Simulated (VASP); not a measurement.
A 71-atom supercell of AlN (wurtzite) holds Ge on the Al site with a neighbouring N vacancy in charge state +1. It is relaxed twice, with the total moment held at 1 and at 3 μB. Method: PBE GGA, VASP's PBE PAW potentials (set 64) (plane waves; VASP). Run with PREC = Normal, LREAL = Auto, ISYM = 0, NELECT = 283.0, EDIFF = 1E-5, 400 eV cut-off, 1×1×1 Γ-centred mesh, Gaussian smearing of 0.050 eV, potentials Al N Ge.

The cell is charged, with a uniform compensating background. The supercell is sampled at Γ alone, which is coarse: total energies, pressure and levels can be off, energies of defects by several tenths of an eV.

Which spin state lies lower, and by how much?

The state with 1 μB lies lower, by 3.44 eV.

The cell is a supercell with a defect, built from AlN (wurtzite).
